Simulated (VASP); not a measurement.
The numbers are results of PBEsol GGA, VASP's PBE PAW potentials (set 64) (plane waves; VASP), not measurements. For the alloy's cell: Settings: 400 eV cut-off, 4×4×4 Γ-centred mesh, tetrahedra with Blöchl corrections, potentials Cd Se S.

```csv
end member,E (eV/atom),V (Å³/atom),gap (eV)
CdS (zinc blende),-3.4060,24.72,1.01
CdSe (zinc blende),-3.0875,28.09,0.48
```

An ordered cell with a fraction 0.25 of the second end member relaxes to

```cif
data_Cd4S3Se
_chemical_formula_sum 'Cd4 Se1 S3'
_space_group_name_H-M_alt 'P 1'
_space_group_IT_number 1
_cell_length_a 5.89033
_cell_length_b 5.89033
_cell_length_c 5.89033
_cell_angle_alpha 90.000
_cell_angle_beta 90.000
_cell_angle_gamma 90.000
loop_
_space_group_symop_operation_xyz
  'x, y, z'
loop_
_atom_site_label
_atom_site_type_symbol
_atom_site_fract_x
_atom_site_fract_y
_atom_site_fract_z
_atom_site_occupancy
Cd1 Cd 0.99388 0.99388 0.99388 1
Cd2 Cd 0.50612 0.50612 0.99388 1
Cd3 Cd 0.50612 0.99388 0.50612 1
Cd4 Cd 0.99388 0.50612 0.50612 1
Se1 Se 0.25000 0.25000 0.25000 1
S1 S 0.75000 0.75000 0.25000 1
S2 S 0.75000 0.25000 0.75000 1
S3 S 0.25000 0.75000 0.75000 1
```

Task: Estimate the mixing energy, the deviation from a linear volume and the gap.

Result: Its energy is -3.3217 eV/atom, so the mixing energy is 5 meV/atom. The volume of 25.55 Å³/atom lies -0.1 % from the linear mean. The gap is 0.85 eV against a linear mean of 0.88 eV, a bowing parameter of 0.2 eV for this ordering.
